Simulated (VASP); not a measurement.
Calculation: PBE GGA, VASP's PBE PAW potentials (set 64) (plane waves; VASP).

A VASP calculation is set up with these files.

File KPOINTS:
```
Automatic mesh
0
Gamma
7 7 2
0 0 0
```

**POSCAR**
```
MnAs
1
    3.5399740000     0.0000000000     0.0000000000
   -1.7699870000     3.0657070000     0.0000000000
    0.0000000000     0.0000000000    11.9425490000
Mn As
4 4
Direct
  0.3333330000   0.6666670000   0.1250000000
  0.6666670000   0.3333330000   0.6250000000
  0.6666670000   0.3333330000   0.8750000000
  0.3333330000   0.6666670000   0.3750000000
  0.0000000000   0.0000000000   0.0000000000
  0.0000000000   0.0000000000   0.5000000000
  0.3333330000   0.6666670000   0.7500000000
  0.6666670000   0.3333330000   0.2500000000
```

**INCAR**
```
! general
SYSTEM =MnAs
PREC   =Accurate
ENCUT  =150
LREAL  =.FALSE.
LASPH  =.TRUE.

! electronic loop
EDIFF  =1E-6
NELM   =100
ALGO   =Normal
LMAXMIX=4

! smearing
ISMEAR =0
SIGMA  =0.272

! functional
GGA    =PE

! spin
ISPIN  =2
MAGMOM =4*4.0 4*0.0

! ions
ISIF   =2

! output
LWAVE  =.FALSE.
LCHARG =.FALSE.
LORBIT =11
```

POTCAR, in this order: Mn_pv As (PBE.64 set). Program: vasp_std.

The resulting files:

### OSZICAR
```
       N       E                     dE             d eps       ncg     rms          rms(c)
DAV:   1     0.336248128269E+03    0.33625E+03   -0.22026E+04  3880   0.594E+02
DAV:   2    -0.128393728163E+02   -0.34909E+03   -0.32756E+03  4216   0.218E+02
DAV:   3    -0.324052011465E+02   -0.19566E+02   -0.18893E+02  3966   0.451E+01
DAV:   4    -0.328184590752E+02   -0.41326E+00   -0.41080E+00  3612   0.520E+00
DAV:   5    -0.328222961367E+02   -0.38371E-02   -0.38326E-02  3690   0.483E-01    0.547E+01
DAV:   6    -0.233116820201E+02    0.95106E+01   -0.22043E+02  3347   0.713E+01    0.391E+01
DAV:   7    -0.992975710196E+01    0.13382E+02   -0.94607E+01  3335   0.474E+01    0.209E+01
DAV:   8    -0.907259348955E+01    0.85716E+00   -0.83100E+00  3525   0.118E+01    0.982E+00
DAV:   9    -0.905399274903E+01    0.18601E-01   -0.26609E+00  3454   0.807E+00    0.304E+00
DAV:  10    -0.912997917765E+01   -0.75986E-01   -0.11807E-01  3465   0.128E+00    0.946E-01
DAV:  11    -0.913166029076E+01   -0.16811E-02   -0.14776E-02  3470   0.491E-01    0.413E-01
DAV:  12    -0.913335669109E+01   -0.16964E-02   -0.18164E-03  3424   0.186E-01    0.168E-01
DAV:  13    -0.913336195005E+01   -0.52590E-05   -0.31075E-04  3396   0.821E-02    0.618E-02
DAV:  14    -0.913352687964E+01   -0.16493E-03   -0.96303E-05  3359   0.469E-02    0.153E-02
DAV:  15    -0.913352114769E+01    0.57320E-05   -0.47822E-06  3133   0.751E-03    0.969E-03
DAV:  16    -0.913351544134E+01    0.57063E-05   -0.11946E-06  1915   0.504E-03    0.544E-03
DAV:  17    -0.913351531310E+01    0.12824E-06   -0.35766E-07  1719   0.308E-03
   1 F= -.91335153E+01 E0= -.90046052E+01  d E =-.257820E+00  mag=    11.2745
```

### OUTCAR
```
------------------------ aborting loop because EDIFF is reached ----------------------------------------
  FORCE on cell =-STRESS in cart. coord.  units (eV):
  Direction    XX          YY          ZZ          XY          YZ          ZX
  --------------------------------------------------------------------------------------
  Total     -377.8289784   -377.8288767   -379.6904746      0.0000000     -0.0000000     -0.0000000
  in kB    -4670.6583085  -4670.6570509  -4693.6698118      0.0000000     -0.0000000     -0.0000000
  external PRESSURE =   -4678.3283904 kB  Pullay stress =       0.0000000 kB
  volume of cell :      129.61
      direct lattice vectors                 reciprocal lattice vectors
     3.539974000  0.000000000  0.000000000     0.282487950  0.163094516  0.000000000
    -1.769987000  3.065707000  0.000000000     0.000000000  0.326189032  0.000000000
     0.000000000  0.000000000 11.942549000     0.000000000  0.000000000  0.083734218
 POSITION                                       TOTAL-FORCE (eV/Angst)
 -----------------------------------------------------------------------------------
     -0.00000      2.04381      1.49282         0.000000     -0.000000     -0.038361
      1.76999      1.02190      7.46409        -0.000000      0.000000     -0.038361
      1.76999      1.02190     10.44973        -0.000000      0.000000      0.038361
     -0.00000      2.04381      4.47846        -0.000000     -0.000000      0.038361
      0.00000      0.00000      0.00000         0.000000     -0.000000      0.000000
      0.00000      0.00000      5.97127         0.000000     -0.000000      0.000000
     -0.00000      2.04381      8.95691        -0.000000     -0.000000      0.000000
      1.76999      1.02190      2.98564         0.000000     -0.000000      0.000000
 -----------------------------------------------------------------------------------
    total drift:                               -0.001272      0.000490      0.000002
  FREE ENERGIE OF THE ION-ELECTRON SYSTEM (eV)
  ---------------------------------------------------
  free  energy   TOTEN  =        -9.1335153131 eV

  energy  without entropy=       -8.8756950492  energy(sigma->0) =       -9.00460518

 total charge

# of ion       s       p       d       tot
------------------------------------------
    1        0.272   6.475   5.674  12.421
    2        0.272   6.475   5.674  12.421
    3        0.272   6.475   5.674  12.421
    4        0.272   6.475   5.674  12.421
    5        1.255   1.532   0.060   2.847
    6        1.255   1.532   0.060   2.847
    7        1.259   1.517   0.063   2.839
    8        1.259   1.517   0.063   2.839
--------------------------------------------------
tot          6.118  31.997  22.942  61.057

 magnetization (x)

# of ion       s       p       d       tot
------------------------------------------
    1        0.042   0.013   2.939   2.994
    2        0.042   0.013   2.939   2.994
    3        0.042   0.013   2.939   2.994
    4        0.042   0.013   2.939   2.994
    5        0.008  -0.101   0.009  -0.084
    6        0.008  -0.101   0.009  -0.084
    7        0.010  -0.141   0.008  -0.122
    8        0.010  -0.141   0.008  -0.122
--------------------------------------------------
tot          0.205  -0.431  11.788  11.562
```
(Selected blocks of OUTCAR.)

File OUTCAR:
```
 val. band max:        6.7454605869   @ k =   0.1429   0.1429   0.0000

 cond. band min:       6.7574361045   @ k =   0.1429   0.1429   0.5000


 Fermi energy:         6.7496971240

 spin component 1

 k-point     1 :       0.0000    0.0000    0.0000
  band No.  band energies     occupation
      1     -43.7033      1.00000
      2     -43.7031      1.00000
      3     -43.6315      1.00000
      4     -43.6314      1.00000
      5     -43.6066      1.00000
      6     -43.3776      1.00000
      7     -43.3775      1.00000
      8     -43.3448      1.00000
      9     -43.3447      1.00000
     10     -43.0950      1.00000
     11     -42.7911      1.00000
     12     -42.6256      1.00000
     13      -6.2977      1.00000
     14      -5.4983      1.00000
     15      -5.4217      1.00000
     16      -4.1184      1.00000
     17       0.3711      1.00000
     18       2.5932      1.00000
     19       2.6199      1.00000
     20       2.8708      1.00000
     21       2.8708      1.00000
     22       3.0812      1.00000
     23       3.0812      1.00000
     24       3.3190      1.00000
     25       3.3190      1.00000
     26       3.5426      1.00000
     27       3.6870      1.00000
     28       3.6871      1.00000
     29       3.7078      1.00000
     30       3.7078      1.00000
     31       4.2891      1.00000
     32       4.2891      1.00000
     33       4.3391      1.00000
     34       4.3391      1.00000
     35       4.4457      1.00000
     36       4.4457      1.00000
     37       4.9869      1.00000
     38       5.3957      1.00000
     39       5.5482      1.00000
     40       7.9555      0.00000
     41       8.3157      0.00000
     42       8.3158      0.00000
     43       9.3035      0.00000
     44       9.3036      0.00000
     45       9.3218      0.00000
     46       9.3218      0.00000
     47      10.3026      0.00000
     48      10.3026      0.00000
     49      11.9977      0.00000
...
```

At this cut-off the stress carries a Pulay error, which pulls relaxed volumes low. The moments were started parallel, and other spin orders were not tried in this run.

The structure was generated: MnAs was put into an ordered model structure, which need not be its known phase. The cell was not relaxed at this level. The run is one of a series of settings (ENCUT = 150 against the base run), some of them coarse on purpose.
